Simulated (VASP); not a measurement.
Method: HSE06 screened hybrid, VASP's PBE PAW potentials (set 64) (plane waves; VASP).

The input files of a VASP run:

POSCAR:
```
GaSi63
1
   10.9370747000     0.0000000000     0.0000000000
    0.0000000000    10.9370747000     0.0000000000
    0.0000000000     0.0000000000    10.9370747000
Si Ga
63 1
Direct
  0.4990335755   0.9994588832   0.9996408595
  0.6259334615   0.1251729782   0.1253070928
  0.7496601678   0.2497040543   0.9994911567
  0.8762958285   0.3756385715   0.1251814669
  0.7497183130   0.9994455539   0.2497868330
  0.8764628021   0.1249695993   0.3756361898
  0.9995358961   0.9994732547   0.9995598145
  0.1256859854   0.1257260433   0.1256992764
  0.2497327855   0.2497807889   0.0000304104
  0.3760013187   0.3757753898   0.1262972994
  0.4997419411   0.4995801506   0.9995428588
  0.6251098512   0.6251273497   0.1260103572
  0.7492030320   0.7492588415   0.9998573002
  0.8755103213   0.8754622551   0.1256483396
  0.2497480404   0.0001608609   0.2498647961
  0.3759496466   0.1262956351   0.3760281841
  0.5005282155   0.2490220667   0.2491462203
  0.6290441873   0.3739705202   0.3740293581
  0.7503234366   0.4983324547   0.2485563778
  0.8752205943   0.6250179847   0.3753841613
  0.4996832320   0.9994682310   0.4997360201
  0.6249959831   0.1261553186   0.6250524632
  0.7503955548   0.2484137472   0.4981221180
  0.8750878931   0.3751984961   0.6250280387
  0.7490708559   0.0000540256   0.7492217261
  0.8755072408   0.1255523112   0.8755687390
  0.9992701078   0.4992176750   0.9997136390
  0.1253239453   0.6258285345   0.1255242422
  0.2497111001   0.7496897343   0.9996717155
  0.3755826128   0.8764909270   0.1252607532
  0.9999765241   0.2497344325   0.2497687747
  0.1262116494   0.3757464064   0.3760097027
  0.2493019025   0.5003180173   0.2493353595
  0.3740067892   0.6292062370   0.3742279926
  0.4983279033   0.7504067012   0.2485320623
  0.6251122383   0.8752312492   0.3753021542
  0.9992632514   0.9993706214   0.4991595790
  0.1249879519   0.1250820286   0.6259913691
  0.2489281031   0.2489203494   0.5005699643
  0.3734223141   0.3737772550   0.6295833801
  0.6288204270   0.6292933616   0.6291672489
  0.7497798015   0.7498116516   0.4996990182
  0.8760465389   0.8762834713   0.6261416321
  0.2496435440   0.9995067072   0.7497627361
  0.3755448762   0.1249185105   0.8766098141
  0.4980203931   0.2483456658   0.7505081826
  0.6249846911   0.3751304272   0.8751654631
  0.7496011665   0.4996786390   0.7496945824
  0.8761050133   0.6259478505   0.8762030663
  0.9994526367   0.7496754250   0.2498670111
  0.1249386284   0.8766011009   0.3756762714
  0.9995043194   0.4995872900   0.4997542282
  0.1259284289   0.6251536499   0.6251571596
  0.2483499630   0.7505553434   0.4983322197
  0.3751493541   0.8753238734   0.6251639103
  0.9993669719   0.2497598216   0.7497236742
  0.1246925505   0.3756318111   0.8767332500
  0.2480941005   0.4983134586   0.7507643651
  0.3751710208   0.6250531955   0.8754796811
  0.4995043776   0.7499545954   0.7500276086
  0.6259926866   0.8764283309   0.8763948027
  0.9997756441   0.7492197150   0.7492227324
  0.1255619645   0.8754180852   0.8755665528
  0.4972043481   0.4972364849   0.4978126427
```

KPOINTS:
```
Regular mesh
0
Gamma
 1 1 1
```

**INCAR**
```
# general
SYSTEM    =  GaSi63
PREC      =  Normal
ENCUT     =  400
LREAL     =  Auto
LASPH     =  .TRUE.
ISYM      =  0
NELECT    =  254.0

# electronic loop
EDIFF     =  1E-5
NELM      =  50
NELMIN    =  4
ALGO      =  Normal
LMAXMIX   =  4

# smearing
ISMEAR    =  0
SIGMA     =  0.05

# functional
GGA       =  PE
LHFCALC   =  .TRUE.
AEXX      =  0.25
HFSCREEN  =  0.2
PRECFOCK  =  Fast

# ions
ISIF      =  0

# output
LWAVE     =  .FALSE.
LCHARG    =  .FALSE.
```

POTCAR, in this order: Si Ga (PBE.64 set). Program: vasp_gam. Read from the step before: WAVECAR.

Output

File OUTCAR:
```
 ion  position               nearest neighbor table
   1  0.499  0.999  1.000-  45 2.35  30 2.35  61 2.36   2 2.39
   2  0.626  0.125  0.125-  17 2.36   5 2.36   3 2.36   1 2.39
   3  0.750  0.250  0.999-  26 2.36   2 2.36  47 2.36   4 2.39
   4  0.876  0.376  0.125-  27 2.35  19 2.35  31 2.36   3 2.39
   5  0.750  0.999  0.250-  14 2.36   2 2.36  36 2.36   6 2.39
   6  0.876  0.125  0.376-  37 2.35  23 2.35  31 2.36   5 2.39
   7  1.000  0.999  1.000-  63 2.36  26 2.36  14 2.36   8 2.39
   8  0.126  0.126  0.126-   9 2.36  31 2.36  15 2.36   7 2.39
   9  0.250  0.250  0.000-   8 2.36  45 2.36  57 2.36  10 2.39
  10  0.376  0.376  0.126-  17 2.36  33 2.36  11 2.36   9 2.39
  11  0.500  0.500  1.000-  47 2.36  59 2.36  10 2.36  12 2.38
  12  0.625  0.625  0.126-  13 2.36  19 2.37  35 2.37  11 2.38
  13  0.749  0.749  1.000-  61 2.36  49 2.36  12 2.36  14 2.39
  14  0.876  0.875  0.126-   5 2.36  50 2.36   7 2.36  13 2.39
  15  0.250  0.000  0.250-   8 2.36  30 2.36  51 2.36  16 2.39
  16  0.376  0.126  0.376-  17 2.36  39 2.36  21 2.36  15 2.39
  17  0.501  0.249  0.249-   2 2.36  10 2.36  16 2.36  18 2.39
  18  0.629  0.374  0.374-  23 2.34  19 2.34  17 2.39  64 2.39
  19  0.750  0.498  0.249-  18 2.34   4 2.35  12 2.37  20 2.39
  20  0.875  0.625  0.375-  52 2.36  50 2.36  42 2.37  19 2.39
  21  0.500  0.999  0.500-  36 2.36  55 2.36  16 2.36  22 2.38
  22  0.625  0.126  0.625-  25 2.36  23 2.37  46 2.37  21 2.38
  23  0.750  0.248  0.498-  18 2.34   6 2.35  22 2.37  24 2.39
  24  0.875  0.375  0.625-  52 2.36  56 2.36  48 2.37  23 2.39
...
```

OSZICAR:
```
       N       E                     dE             d eps       ncg     rms          rms(c)
DAV:   1    -0.398580030341E+03   -0.39858E+03   -0.12695E+01   320   0.819E+00    0.194E+01
DAV:   2    -0.398671551173E+03   -0.91521E-01   -0.28849E-01   360   0.119E+00    0.127E+01
DAV:   3    -0.398658086439E+03    0.13465E-01   -0.11616E-02   352   0.207E-01    0.751E+00
DAV:   4    -0.398651931337E+03    0.61551E-02   -0.21237E-03   344   0.944E-02    0.433E+00
DAV:   5    -0.398649788642E+03    0.21427E-02   -0.64816E-04   368   0.527E-02    0.247E+00
DAV:   6    -0.398649053661E+03    0.73498E-03   -0.21168E-04   344   0.306E-02    0.141E+00
DAV:   7    -0.398648813216E+03    0.24045E-03   -0.76197E-05   336   0.182E-02    0.803E-01
DAV:   8    -0.398648735882E+03    0.77334E-04   -0.26071E-05   208   0.109E-02    0.461E-01
DAV:   9    -0.398648714629E+03    0.21252E-04   -0.11902E-05   192   0.758E-03    0.260E-01
DAV:  10    -0.398648710504E+03    0.41256E-05   -0.43348E-06   176   0.462E-03
   1 F= -.39864871E+03 E0= -.39864871E+03  d E =-.304115E-07
```

OUTCAR:
```
------------------------ aborting loop because EDIFF is reached ----------------------------------------
  volume of cell :     1308.29
      direct lattice vectors                 reciprocal lattice vectors
    10.937074700  0.000000000  0.000000000     0.091432127  0.000000000  0.000000000
     0.000000000 10.937074700  0.000000000     0.000000000  0.091432127  0.000000000
     0.000000000  0.000000000 10.937074700     0.000000000  0.000000000  0.091432127
 POSITION                                       TOTAL-FORCE (eV/Angst)
 -----------------------------------------------------------------------------------
      5.45797     10.93116     10.93315        -0.031728     -0.016233     -0.014136
      6.84588      1.36903      1.37049         0.027082      0.028948      0.020242
      8.19909      2.73103     10.93151        -0.010551     -0.009951     -0.010584
      9.58411      4.10839      1.36912         0.015960      0.020833      0.011308
      8.19973     10.93101      2.73194        -0.011679     -0.013357     -0.015017
      9.58594      1.36680      4.10836         0.010941      0.014566      0.014059
     10.93200     10.93131     10.93226        -0.010160     -0.010138     -0.008572
      1.37464      1.37508      1.37478         0.014201      0.014855      0.015253
      2.73135      2.73187      0.00033        -0.016285     -0.011410     -0.004454
      4.11235      4.10988      1.38132         0.010327      0.018928      0.013912
      5.46571      5.46395     10.93207        -0.010076     -0.004256     -0.008767
      6.83687      6.83706      1.37818         0.007006      0.009406      0.001612
      8.19409      8.19470     10.93551        -0.018381     -0.019370     -0.017643
      9.57552      9.57500      1.37423         0.013282      0.012255      0.007451
      2.73151      0.00176      2.73279        -0.014729     -0.014165     -0.012017
      4.11179      1.38130      4.11265         0.010194      0.010752      0.011751
      5.47431      2.72357      2.72493        -0.045065     -0.010247     -0.010390
      6.87990      4.09014      4.09079         0.002725      0.081804      0.083495
      8.20634      5.45030      2.71848        -0.014621     -0.011428     -0.011387
      9.57235      6.83587      4.10560         0.020874      0.012899      0.006656
      5.46507     10.93126      5.46565        -0.008627     -0.009034     -0.008552
      6.83563      1.37977      6.83625         0.008171     -0.001756      0.010765
      8.20713      2.71692      5.44800        -0.016403     -0.013153     -0.001382
      9.57090      4.10357      6.83598         0.021992      0.012180      0.012703
      8.19264      0.00059      8.19429        -0.016010     -0.024482     -0.014275
      9.57549      1.37318      9.57616         0.007832      0.012704      0.011711
     10.92909      5.45998     10.93394        -0.012098     -0.036624     -0.018692
      1.37068      6.84473      1.37287         0.018869      0.030721      0.014894
      2.73111      8.19941     10.93348        -0.012598     -0.011832     -0.010058
      4.10778      9.58625      1.36999         0.017863      0.011927      0.010353
     10.93682      2.73136      2.73174        -0.008019     -0.011708     -0.012475
      1.38039      4.10957      4.11245         0.016943      0.020876      0.010510
      2.72663      5.47202      2.72700        -0.016414     -0.040682     -0.011612
      4.09054      6.88168      4.09296         0.073915      0.008313      0.072568
      5.45025      8.20725      2.71821        -0.016738     -0.018877     -0.010585
      6.83690      9.57247      4.10471         0.005166      0.020203      0.004787
     10.92902     10.93019      5.45935        -0.011718     -0.014685     -0.024680
      1.36700      1.36803      6.84651         0.029698      0.032663      0.028111
      2.72255      2.72246      5.47477        -0.009717     -0.010702     -0.040245
      4.08415      4.08803      6.88580         0.089228      0.088447     -0.002728
      6.87746      6.88263      6.88125         0.046365      0.034882      0.043989
      8.20040      8.20075      5.46525        -0.047189     -0.046168     -0.042875
      9.58139      9.58398      6.84816         0.014939      0.013437      0.038892
      2.73037     10.93168      8.20021        -0.013346     -0.017572     -0.008275
      4.10736      1.36624      9.58755         0.015880      0.014202      0.010755
      5.44689      2.71618      8.20836        -0.004816     -0.017164     -0.011308
      6.83550      4.10283      9.57175         0.011502      0.013542      0.021505
      8.19844      5.46502      8.19947        -0.037123     -0.051736     -0.037082
      9.58203      6.84604      9.58310         0.017314      0.042243      0.016389
     10.93109      8.19926      2.73281        -0.007778     -0.012860     -0.013176
      1.36646      9.58745      4.10880         0.013946      0.006727      0.017523
     10.93165      5.46402      5.46585        -0.010139     -0.004779     -0.007098
      1.37729      6.83735      6.83739         0.001295      0.008377      0.008536
      2.71622      8.20888      5.45030        -0.010721     -0.020632     -0.008883
      4.10304      9.57348      6.83746         0.010416      0.016710      0.008406
     10.93015      2.73164      8.19978        -0.013677     -0.012910     -0.008804
      1.36377      4.10831      9.58890         0.017097      0.018467      0.008904
      2.71342      5.45009      8.21117        -0.013589     -0.009078     -0.017617
      4.10327      6.83625      9.57519         0.010147      0.009989      0.015611
      5.46312      8.20231      8.20311        -0.044496     -0.046676     -0.045122
      6.84653      9.58556      9.58520         0.033679      0.006759      0.007155
     10.93462      8.19427      8.19430        -0.020892     -0.017647     -0.012050
      1.37328      9.57451      9.57614         0.008246      0.013198      0.013306
      5.43796      5.43831      5.44461        -0.087714     -0.090502     -0.092570
 -----------------------------------------------------------------------------------
    total drift:                                0.074437      0.053227      0.073664
  FREE ENERGIE OF THE ION-ELECTRON SYSTEM (eV)
  ---------------------------------------------------
  free  energy   TOTEN  =      -398.6487105039 eV

  energy  without entropy=     -398.6487104735  energy(sigma->0) =     -398.64871049

  exchange ACFDT corr.  =         0.00000000  see jH, gK, PRB 81, 115126
```
(Selected blocks of OUTCAR.)

File OUTCAR:
```
 val. band max:        5.2282911864   @ k =   0.0000   0.0000   0.0000

 cond. band min:       5.6118091437   @ k =   0.0000   0.0000   0.0000


 Fermi energy:         5.4217854751

 k-point     1 :       0.0000    0.0000    0.0000
  band No.  band energies     occupation
      1      -7.9166      2.00000
      2      -6.7738      2.00000
      3      -6.7728      2.00000
      4      -6.7614      2.00000
      5      -6.7440      2.00000
      6      -6.7427      2.00000
      7      -6.6157      2.00000
      8      -5.7341      2.00000
      9      -5.7332      2.00000
     10      -5.7201      2.00000
     11      -5.7186      2.00000
     12      -5.7153      2.00000
     13      -5.7053      2.00000
     14      -5.6997      2.00000
     15      -5.6990      2.00000
     16      -5.6931      2.00000
     17      -5.6663      2.00000
     18      -5.6658      2.00000
     19      -5.5542      2.00000
     20      -5.4028      2.00000
     21      -5.3716      2.00000
     22      -5.3707      2.00000
     23      -5.0190      2.00000
     24      -3.4227      2.00000
     25      -3.4222      2.00000
     26      -3.4167      2.00000
     27      -3.3652      2.00000
     28      -3.3650      2.00000
     29      -3.3561      2.00000
     30      -3.2622      2.00000
     31      -3.2616      2.00000
     32      -3.2609      2.00000
     33      -3.2361      2.00000
     34      -3.2349      2.00000
     35      -3.2122      2.00000
     36      -3.2116      2.00000
     37      -3.1848      2.00000
     38      -3.1558      2.00000
     39      -3.1102      2.00000
     40      -3.1099      2.00000
     41      -2.6715      2.00000
     42      -2.3875      2.00000
     43      -2.3866      2.00000
     44      -2.3358      2.00000
     45      -2.2245      2.00000
     46      -0.8494      2.00000
     47      -0.8492      2.00000
     48      -0.8321      2.00000
     49      -0.8090      2.00000
     50      -0.8087      2.00000
     51      -0.7965      2.00000
...
```

The cell is charged, with a uniform compensating background. The supercell is sampled at Γ alone, which is coarse: total energies, pressure and levels can be off, energies of defects by several tenths of an eV.

The cell is a supercell with a defect, built from Si (diamond): Ga_Si, charge +1. Ga brings one valence electron fewer than Si, so at this charge two electrons are missing from the valence band. Band 128, which the log calls the conduction band minimum, is the emptied top of the valence band, and its distance from band 127 isn't silicon's band gap. The cell's shape comes from a PBE relaxation. The run is not spin-polarised, so no state with unpaired spins was tried.
